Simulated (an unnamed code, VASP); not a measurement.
# Zr23Si7O60 (glassy 77ZrO2-23SiO2 (mol %)) in two plane-wave programs, part 2 of 2

Aim: how closely do two programs agree when they are given the same cell, functional and k mesh? Of the first pair: The structure shown is the start of the unnamed-code relaxation below; VASP solves that cell, so the two are compared at the walk's first step.

VASP 6.6.1 and the unnamed code.

So far. Step 3 (VASP: single point, PBEsol, start cell, pair 1): The run ends at a pressure of -2.56 GPa, with forces up to 3.7 eV/Å.

**6. VASP: single point, PBEsol, relaxed cell, pair 2**

Level of this step: PBEsol; plane waves and PAW (Zr_sv, Si, O) (VASP).

The same cell, functional and mesh now go to VASP, with its own data sets.

INCAR reads:

```
SYSTEM = Zr23Si7O60
PREC = Accurate
ENCUT = 600
EDIFF = 1E-06
NELM = 120
ISMEAR = 0
SIGMA = 0.01
LREAL = Auto
ALGO = Normal
GGA = PS
NBANDS = 400
LASPH = .TRUE.
LORBIT = 11
LWAVE = .FALSE.
LCHARG = .FALSE.
ISIF = 2
GGA_COMPAT = .FALSE.
EFERMI = MIDGAP
NCORE = 2
```

POSCAR reads:

```
Zr23Si7O60
1.0
   10.6086860000      0.0758290000      0.2140190000
    0.0758290000     10.3551370000      0.0640280000
    0.2140190000      0.0640280000     10.4261250000
Zr Si O
23 7 60
Direct
    0.1265900000      0.6709200000      0.1952300000
    0.9665600000      0.2018600000      0.3206800000
    0.2549900000      0.5213500000      0.5016100000
    0.4312100000      0.6606200000      0.2795100000
    0.0794000000      0.9933000000      0.1081500000
    0.6404700000      0.5841100000      0.5154900000
    0.3989100000      0.6344400000      0.7451500000
    0.9464600000      0.3574800000      0.6222100000
    0.9246100000      0.6904600000      0.6089300000
    0.9338600000      0.7453700000      0.9576200000
    0.6676100000      0.8135700000      0.7457500000
    0.3445700000      0.4466700000      0.0667900000
    0.3823900000      0.8448300000      0.9927800000
    0.4621000000      0.9304800000      0.5105900000
    0.7822200000      0.0422200000      0.5548400000
    0.1905100000      0.8601800000      0.6888000000
    0.8257600000      0.5977000000      0.2660300000
    0.4632900000      0.1023500000      0.7606900000
    0.0513700000      0.3884900000      0.0421300000
    0.5981900000      0.6122900000      0.9987200000
    0.9788400000      0.1370200000      0.8408600000
    0.7654900000      0.3469500000      0.0325900000
    0.6494900000      0.8595800000      0.2543500000
    0.4061700000      0.2272600000      0.4327100000
    0.2289000000      0.3405100000      0.7794500000
    0.0958100000      0.9247900000      0.4307900000
    0.6380500000      0.3928400000      0.7424000000
    0.6783200000      0.3019500000      0.3380300000
    0.2959200000      0.1358400000      0.1897800000
    0.8086300000      0.0395100000      0.0654700000
    0.7439100000      0.6498400000      0.6844200000
    0.9764800000      0.0326500000      0.4428200000
    0.0120900000      0.3174000000      0.4534600000
    0.7986500000      0.1589500000      0.9624500000
    0.6197100000      0.9968500000      0.6676800000
    0.8743300000      0.1665800000      0.6750100000
    0.3119300000      0.6821400000      0.1146600000
    0.5183900000      0.7416000000      0.8602900000
    0.4435400000      0.5573900000      0.4541800000
    0.9175100000      0.3343400000      0.1773500000
    0.4371500000      0.1275200000      0.5498100000
    0.2840300000      0.9996200000      0.1070200000
    0.6275000000      0.6707400000      0.3261300000
    0.3815300000      0.1242700000      0.3159400000
    0.0086400000      0.7344300000      0.7849400000
    0.9928300000      0.5869100000      0.0568800000
    0.2730200000      0.6882500000      0.6136000000
    0.8171900000      0.7777800000      0.1889900000
    0.0354300000      0.5274300000      0.5996300000
    0.5379400000      0.7532800000      0.6029600000
    0.4338300000      0.5285400000      0.9143800000
    0.0918300000      0.2857300000      0.7333800000
    0.6662900000      0.4393100000      0.8896400000
    0.9142600000      0.9552500000      0.9744500000
    0.2067800000      0.4068000000      0.9208900000
    0.8317200000      0.8808900000      0.6424400000
    0.4727800000      0.9933700000      0.9165900000
    0.5324800000      0.7696700000      0.1105500000
    0.2950300000      0.3338100000      0.4527100000
    0.7276400000      0.4457600000      0.3732000000
    0.3181300000      0.2168100000      0.7949800000
    0.7588800000      0.4078800000      0.6381400000
    0.0004400000      0.5961600000      0.3157400000
    0.0746700000      0.1701800000      0.0013800000
    0.3455700000      0.2567700000      0.1049700000
    0.0964900000      0.8124000000      0.0473500000
    0.1440700000      0.1469000000      0.2417700000
    0.1794300000      0.4687600000      0.1623800000
    0.6532800000      0.9587100000      0.4232800000
    0.4959400000      0.5130700000      0.1547700000
    0.2448300000      0.6411400000      0.3500900000
    0.1009700000      0.8757700000      0.2815100000
    0.2872100000      0.4590700000      0.6933700000
    0.7785000000      0.1972600000      0.4050300000
    0.6741400000      0.9906600000      0.1133000000
    0.7472300000      0.7440100000      0.9187000000
    0.9032200000      0.0616700000      0.1859000000
    0.7439800000      0.5314300000      0.0972700000
    0.5881800000      0.2482800000      0.7546500000
    0.6731400000      0.2717600000      0.1864900000
    0.0564400000      0.8105900000      0.5351300000
    0.8115500000      0.6625100000      0.4583900000
    0.5394800000      0.2983600000      0.4054100000
    0.4514400000      0.8474600000      0.3382200000
    0.2809700000      0.7694500000      0.8506400000
    0.9231000000      0.3654600000      0.9077800000
    0.2299400000      0.9554400000      0.4960300000
    0.5419000000      0.4992900000      0.6792100000
    0.3687500000      0.9367900000      0.6871200000
    0.0912400000      0.9996100000      0.7789100000
```

KPOINTS reads:

```
Automatic mesh
0
Gamma
1 1 1
0 0 0
```

The projector-augmented-wave data sets are Zr_sv, Si and O (PBE family, release 64).

Started as:

```sh
mpirun -np 8 vasp_gam
```

The program printed:

```text
[banner, memory and clock lines left out]
running    8 mpi-ranks, on    1 nodes
[...]
[... a notice as in an earlier step ...]

 LDA part: xc-table for (Slater+PW92), standard interpolation
 POSCAR, INCAR and KPOINTS ok, starting setup
[...]
entering main loop
       N       E                     dE             d eps       ncg     rms          rms(c)
DAV:   1     0.932885914028E+04    0.93289E+04   -0.45094E+05   800   0.196E+03
DAV:   2    -0.469716875660E+01   -0.93336E+04   -0.89851E+04   944   0.537E+02
DAV:   3    -0.928255866685E+03   -0.92356E+03   -0.91825E+03   968   0.167E+02
DAV:   4    -0.992872629132E+03   -0.64617E+02   -0.64533E+02  1440   0.348E+01
[...]
DAV:  16    -0.849485804771E+03   -0.16672E-04   -0.32702E-05  1064   0.104E-02    0.101E-02
DAV:  17    -0.849485812010E+03   -0.72388E-05   -0.15589E-05   808   0.783E-03    0.576E-03
DAV:  18    -0.849485812983E+03   -0.97293E-06   -0.39445E-06   768   0.398E-03
   1 F= -.84948581E+03 E0= -.84948581E+03  d E =0.000000E+00
```

Parts of OUTCAR (step 6):

```text
  FREE ENERGIE OF THE ION-ELECTRON SYSTEM (eV)
  ---------------------------------------------------
  free  energy   TOTEN  =      -849.4858129826 eV

  energy  without entropy=     -849.4858129826  energy(sigma->0) =     -849.48581298

[... 1 part as in an earlier step ...]
```

The run ends at a pressure of 0.30 GPa, with forces up to 0.10 eV/Å.

**7. Differences**

What differs besides the data sets and the points named for the pairs above, as far as they apply: the unnamed code takes its cutoff from its data sets, VASP runs at 600 eV. Total energies have different zeros and are not compared.

Compared:

| quantity | unnamed code | VASP | difference |
| --- | --- | --- | --- |
| pressure (GPa) | -0.01 | 0.30 | -0.31 |
| gap on the k mesh (eV) | 3.671 | 3.656 | +0.015 |

Forces on 7 of the 90 atoms, those with the largest forces and the largest differences (eV/Å; atoms numbered as in POSCAR):

| atom | unnamed code x, y, z | VASP x, y, z |
| --- | --- | --- |
| Zr8 | -0.011, -0.001, 0.005 | -0.052, -0.005, 0.082 |
| Zr11 | -0.004, 0.007, 0.010 | -0.030, 0.071, 0.057 |
| Zr17 | -0.012, -0.001, 0.014 | -0.069, -0.057, 0.009 |
| Zr21 | -0.010, -0.002, -0.008 | -0.076, 0.034, -0.028 |
| O63 | -0.003, -0.005, 0.008 | 0.026, -0.033, 0.080 |
| O75 | 0.012, 0.003, 0.002 | -0.084, -0.014, 0.015 |
| O87 | -0.004, 0.007, -0.006 | 0.096, 0.034, 0.019 |

The forces differ by 29 meV/Å r.m.s., where the r.m.s. force is 0.006 eV/Å in the unnamed code and 0.030 eV/Å in VASP: the atoms lie near their places of rest in the unnamed code, so a percentage would say little (all taken over all components). A gap on the mesh is an upper bound, since the band edges may lie between its points.

**8. What came out**

```
r.m.s. force difference (single point, PBEsol, start cell, pair 1)   : 3.7 % of the r.m.s. force
r.m.s. force difference (single point, PBEsol, relaxed cell, pair 2) : 29 meV/Å
```

In words: The r.m.s. force difference is 29 meV/Å (single point, PBEsol, relaxed cell, pair 2), beyond the 12 meV/Å picked in this series as the mark of a large difference. What causes the difference of the single point, PBEsol, start cell, pair 1 pair stays open here. What causes the difference of the single point, PBEsol, relaxed cell, pair 2 pair stays open here. How closely two codes agree says nothing of how well the functional describes the real material.

[Lines on the potential files, build, host, timing and source positions are cut from VASP's logs without a mark.]

[Logs are printed without paths, hosts, clocks, repeated set-up lines and the standing remarks that a program may print on its own settings, such as how far it seeks lower states.]

[Hosts, paths, dates, database ids (printed as entryN), source tags and the programs' standing remarks are cut or masked in the printed files.]

[VASP runs that did not converge can be left out without a line of their own.]
